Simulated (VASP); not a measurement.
Consider the following.

```xyz
5
Lattice="-1.9407 1.9407 4.9741 1.9407 -1.9407 4.9741 1.9407 1.9407 -4.9741" Properties=species:S:1:pos:R:3 pbc="T T T"
Lu     0.0000     0.0000     0.0000
Co     0.0000     1.9407     2.4870
Co     1.9407     0.0000     2.4870
Ge     0.0000     0.0000     3.7200
Ge     0.0000     0.0000     6.2282
```

The numbers are results of PBE GGA + U (Dudarev), VASP's PBE PAW potentials (set 64) (plane waves; VASP), not measurements. Numerical set-up: 400 eV cut-off, 10×10×10 Γ-centred mesh, first-order Methfessel-Paxton smearing of 0.10 eV, potentials Lu_3 Co Ge_d, U − J: Co 1.00 eV.

Problem. Give the force on each atom (eV/Å).

Solution. 
```csv
atom,Fx,Fy,Fz
Lu1,0.000,0.000,0.000
Co2,0.000,0.000,0.000
Co3,0.000,0.000,0.000
Ge4,0.000,0.000,0.127
Ge5,0.000,0.000,-0.127
```

Problem. Give the stress tensor in GPa (positive for a compressed cell).

Solution. 
```
3.19  0.00  0.00
0.00  3.19  0.00
0.00  0.00  3.36
```
The pressure is its mean diagonal, 3.25 GPa.

The structure comes from a computed database's Co2LuGe2 entry (I4/mmm); how it stands against other phases isn't given here. The cell was not relaxed at this level. The run is one of a series of settings (LDAU = .TRUE., LDAUJ = 0 0 0, LDAUL = -1 2 -1, LDAUTYPE = 2, LDAUU = 0 1.0 0 against the base run), some of them coarse on purpose. The run is not spin-polarised, so no magnetic state was tried. The electron count is odd and the run is not spin-polarised, which forces a metal.
